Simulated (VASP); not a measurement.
# EuN (zincblende type) (Cm) in VASP: electric field gradients with PBE

Aim: the electric field gradients of EuN (zincblende type) with PBE.

Program: VASP 6.6.1. These are calculated values, not measurements. Logs are shortened: lines on timing, memory, paths and dates and some standing lists are left out, and cuts for length are marked.

## 1. The cell of the first run

The structure is monoclinic, space group Cm (No. 8). Conventional cell: a = 6.600 Å, b = 3.810 Å, c = 3.810 Å, α = 90.00°, β = 125.26°, γ = 90.00°. Within 3.0 Å of Eu (site symmetry m) lie 4 N at 2.27 to 2.40 Å. Within 3.0 Å of N (site symmetry m) lie 4 Eu at 2.27 to 2.40 Å.

## 2. Electric field gradients, PBE, collinear spin, ferromagnetic start (atom 2 (N) moved by [0.056569, 0.056569, 0.0] A)

The input, INCAR:

```
SYSTEM = EuN
  PREC = Accurate
  ENCUT = 520
  EDIFF = 1E-8
  ISMEAR = -1
  SIGMA = 0.08
  LREAL = .False.
  LASPH = .True.
  NELM = 150
  ALGO = Normal
  ISIF = 2
  LWAVE = .False.
  LCHARG = .False.
  ISPIN = 2
  MAGMOM = 7 0
  LORBIT = 11
  LMAXMIX = 6
  GGA = PE
  LEFG = .True.
  NBANDS = 22
```

The input, KPOINTS:

```
regular mesh
0
Gamma
  12 12 12
  0 0 0
```

The input, POSCAR:

```
EuN
1.0
    0.0000000000      2.6942598076      2.6942598076
    2.6942598076      0.0000000000      2.6942598076
    2.6942598076      2.6942598076      0.0000000000
Eu N
1 1
Direct
    0.0000000000      0.0000000000      0.0000000000
    0.2500000000      0.2500000000      0.2709961192
```

Potentials or basis: VASP PAW PBE potentials, release 64 (Eu, N).

On the command line:

```bash
$ cat potpaw_PBE.64/Eu/POTCAR potpaw_PBE.64/N/POTCAR > POTCAR
$ mpirun -np 1 vasp_std > vasp.out
```

OUTCAR:

```text
SYSTEM = EuN
   PREC = Accurate
   ENCUT = 520
   EDIFF = 1E-8
   ISMEAR = -1
   LREAL = .False.
   LASPH = .True.
   NELM = 150
   ISIF = 2
   ISPIN = 2
   LORBIT = 11
   GGA = PE

 ion  position               nearest neighbor table
   1  0.000  0.000  0.000-   2 2.27   2 2.33   2 2.33   2 2.40
   2  0.250  0.250  0.271-   1 2.27   1 2.33   1 2.33   1 2.40

  LATTYP: Found a face centered cubic cell.
 ALAT       =     5.3885196152

  Lattice vectors:

 A1 = (   0.0000000000,   2.6942598076,   2.6942598076)
 A2 = (   2.6942598076,   0.0000000000,   2.6942598076)
 A3 = (   2.6942598076,   2.6942598076,   0.0000000000)

Analysis of symmetry for initial positions (statically):
=====================================================================
 Subroutine PRICEL returns:
 Original cell was already a primitive cell.

 Routine SETGRP: Setting up the symmetry group for a
 face centered cubic supercell.

 Subroutine GETGRP returns: Found  2 space group operations
 (whereof  2 operations were pure point group operations)
 out of a pool of 48 trial point group operations.

The static configuration has the point symmetry C_1h.

Analysis of symmetry for dynamics (positions and initial velocities):
=====================================================================
 Subroutine PRICEL returns:
 Original cell was already a primitive cell.

 Routine SETGRP: Setting up the symmetry group for a
 face centered cubic supercell.

 Subroutine GETGRP returns: Found  2 space group operations
 (whereof  2 operations were pure point group operations)
 out of a pool of 48 trial point group operations.

The dynamic configuration has the point symmetry C_1h.

Analysis of structural, dynamic, and magnetic symmetry:
=====================================================================
 Subroutine PRICEL returns:
 Original cell was already a primitive cell.

 Routine SETGRP: Setting up the symmetry group for a
 face centered cubic supercell.

 Subroutine GETGRP returns: Found  2 space group operations
[... 165 lines left out ...]
      5      -9.9437      1.00000
      6       0.0359      1.00000
[... 589 lines left out ...]
     21      11.0872      0.00000
     22      14.4731      0.00000

 [... further k-points ...]

 spin component 2

 k-point     1 :       0.0000    0.0000    0.0000
  band No.  band energies     occupation
      1     -35.5835      1.00000
      2     -14.7359      1.00000
      3     -14.6882      1.00000
      4     -14.6651      1.00000
      5     -10.3726      1.00000
      6      -0.0140      1.00000
[... 589 lines left out ...]
     21      11.8132      0.00000
     22      15.1226      0.00000

 [... further k-points ...]

------------------------ aborting loop because EDIFF is reached ----------------------------------------

  FORCE on cell =-STRESS in cart. coord.  units (eV):
  Direction    XX          YY          ZZ          XY          YZ          ZX
  --------------------------------------------------------------------------------------
  -------------------------------------------------------------------------------------
  Total        0.1044528      0.1044528      0.1469379      0.0295796     -0.3019955     -0.3019956
  in kB        4.2784085      4.2784085      6.0186074      1.2115871    -12.3698002    -12.3698026
  external PRESSURE =       4.8584748 kB  Pullay stress =       0.0000000 kB

 VOLUME and BASIS-vectors are now :
 -----------------------------------------------------------------------------
  energy-cutoff  :      520.00
  volume of cell :       39.12
      direct lattice vectors                 reciprocal lattice vectors
     0.000000000  2.694259808  2.694259808    -0.185579727  0.185579727  0.185579727
     2.694259808  0.000000000  2.694259808     0.185579727 -0.185579727  0.185579727
     2.694259808  2.694259808  0.000000000     0.185579727  0.185579727 -0.185579727

 POSITION                                       TOTAL-FORCE (eV/Angst)
 -----------------------------------------------------------------------------------
      0.00000      0.00000      0.00000         0.345088      0.345088     -0.050747
      1.40370      1.40370      1.34713        -0.345088     -0.345088      0.050747
 -----------------------------------------------------------------------------------
    total drift:                                0.000147      0.000147     -0.000004

  FREE ENERGIE OF THE ION-ELECTRON SYSTEM (eV)
  ---------------------------------------------------
  free  energy   TOTEN  =       -21.3626510139 eV

  energy  without entropy=      -21.2915772507  energy(sigma->0) =      -21.32711413

 Electric field gradients (V/A^2)
---------------------------------------------------------------------
 ion       V_xx      V_yy      V_zz      V_xy      V_xz      V_yz
---------------------------------------------------------------------
   1       0.393     0.393    -0.786     0.879    32.103    32.103
   2       0.230     0.230    -0.461     0.020     2.931     2.931
---------------------------------------------------------------------

 Electric field gradients after diagonalization (V/A^2)
 (convention: |V_zz| > |V_xx| > |V_yy|)
----------------------------------------------------------------------
 ion       V_xx      V_yy      V_zz     asymmetry (V_yy - V_xx)/ V_zz
----------------------------------------------------------------------
   1     -45.169    -0.486    45.655       0.979
   2       4.055     0.210    -4.265       0.901
----------------------------------------------------------------------

           NMR quadrupolar parameters

 Cq : quadrupolar parameter    Cq=e*Q*V_zz/h
 eta: asymmetry parameters     (V_yy - V_xx)/ V_zz
 Q  : nuclear electric quadrupole moment in mb (millibarn)
----------------------------------------------------------------------
 ion       Cq(MHz)       eta       Q (mb)
----------------------------------------------------------------------
   1       0.110       0.979       1.000
   2      -0.010       0.901       1.000
----------------------------------------------------------------------

 total charge

# of ion       s       p       d       f       tot
--------------------------------------------------
    1        2.060   5.729   0.634   6.303  14.727
    2        1.274   2.367   0.000   0.000   3.641
--------------------------------------------------
tot          3.335   8.096   0.634   6.303  18.368

 magnetization (x)

# of ion       s       p       d       f       tot
--------------------------------------------------
    1       -0.006  -0.112   0.083   6.169   6.133
    2       -0.014  -0.300   0.000   0.000  -0.314
--------------------------------------------------
tot         -0.020  -0.412   0.083   6.169   5.819
```

OSZICAR:

```text
N       E                     dE             d eps       ncg     rms          rms(c)
DAV:   1     0.135935779470E+03    0.13594E+03   -0.82774E+03 58418   0.443E+03
[... 19 lines left out ...]
DAV:  21    -0.213626472711E+02    0.35085E-05   -0.10243E-05 62184   0.915E-02    0.808E-02
DAV:  22    -0.213626471509E+02    0.12017E-06   -0.32153E-06 72376   0.359E-02    0.501E-02
DAV:  23    -0.213626507422E+02   -0.35913E-05   -0.30558E-06 64446   0.433E-02    0.189E-02
DAV:  24    -0.213626510288E+02   -0.28652E-06   -0.80822E-07 80252   0.993E-03    0.650E-03
DAV:  25    -0.213626510445E+02   -0.15725E-07   -0.78603E-08 62816   0.276E-03    0.439E-03
DAV:  26    -0.213626510211E+02    0.23387E-07   -0.51747E-08 41520   0.551E-03    0.274E-03
DAV:  27    -0.213626510139E+02    0.72009E-08   -0.24958E-08 42990   0.145E-03
   1 F= -.21362651E+02 E0= -.21327114E+02  d E =-.710738E-01  mag=     6.0001
```

stdout:

```text
POSCAR found type information on POSCAR EuN
 POSCAR found :  2 types and       2 ions
 scaLAPACK will be used
 LDA part: xc-table for (Slater+PW92), standard interpolation
 POSCAR, INCAR and KPOINTS ok, starting setup
 FFT: planning ... GRIDC
 FFT: planning ... GRID_SOFT
 FFT: planning ... GRID
 WAVECAR not read
 entering main loop
ion   1

ion   2
```

It took 14 min on 1 thread of Intel Xeon 6975P-C (Granite Rapids), shared host; peak memory 0.75 GiB.

What came out:

* Free energy: -21.3627 eV
* Pressure: 0.5 GPa
* Largest force: 0.491 eV/Å
* Band gap on the k mesh: zero (filled and empty bands overlap)
* Net moment: 6.00 μB per cell
* Site moments: Eu +6.13; N -0.31 μB
* Largest electric field gradient by atom: Eu +45.7; N -4.3 V/Å²
* Valence electrons inside the program's atomic spheres: Eu 14.73; N 3.64

Forces on the atoms (eV/Å):
```
Eu   0.345  0.345 -0.051
N   -0.345 -0.345  0.051
```

Stress tensor (GPa, compression positive):
```
 0.43  0.12 -1.24
 0.12  0.43 -1.24
-1.24 -1.24  0.60
```

Electric field gradients, principal values (V/Å²):
```tsv
atom	least	middle	greatest (by size)
1 Eu	-0.486	-45.169	45.655
2 N	0.210	4.055	-4.265
```

Caveat: the cell differs from its parent crystal (atom 2 (N) moved by [0.056569, 0.056569, 0.0] A); without QUAD_EFG the Cq values of the log hold for a quadrupole moment of 1 mb, not for the nuclei; spin-orbit coupling is left out, which moves the levels of the heavy elements; a cell with one magnetic atom can't hold antiferromagnetic order, which such compounds often take; semilocal functionals describe open f shells poorly, which spoils levels, moments and volumes.
